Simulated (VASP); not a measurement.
```
CELL_PARAMETERS angstrom
      0.00000     4.75318     4.75318
      4.75318     0.00000     4.75318
      4.75318     4.75318     0.00000
ATOMIC_POSITIONS crystal
  Cs 0.25000 0.25000 0.25000
  Cs 0.75000 0.75000 0.75000
  Cs 0.50000 0.50000 0.50000
  Bi 0.00000 0.00000 0.00000
```

The numbers are results of PBE GGA, VASP's PBE PAW potentials (set 64) (plane waves; VASP), not measurements. Settings: 400 eV cut-off, Gaussian smearing of 0.050 eV, potentials Cs_sv Bi_d.

Unless said otherwise, spin-orbit coupling is left out, though it shifts the bands of the heavy elements here.

Question: Give the energies of bands 19 to 24 at the high-symmetry points, in eV from the valence-band maximum.

Answer: 
```json
[
 {"band": "19", "Γ": "-0.34", "X": "-0.82", "U": "-0.66", "L": "-0.83", "W": "-0.51"},
 {"band": "20", "Γ": "-0.34", "X": "0.00", "U": "-0.34", "L": "-0.40", "W": "-0.51"},
 {"band": "21", "Γ": "-0.34", "X": "0.00", "U": "-0.17", "L": "-0.40", "W": "-0.17"},
 {"band": "22", "Γ": "0.20", "X": "1.13", "U": "1.45", "L": "2.20", "W": "1.47"},
 {"band": "23", "Γ": "1.23", "X": "1.31", "U": "1.64", "L": "2.38", "W": "2.06"},
 {"band": "24", "Γ": "1.23", "X": "2.52", "U": "2.41", "L": "2.49", "W": "2.06"}
]
```

The gap is indirect, 0.20 eV, from the valence maximum at X to the conduction minimum at Γ.

The structure comes from a computed database's Cs3Bi entry (Fm-3m); how it stands against other phases isn't given here. It was relaxed first.
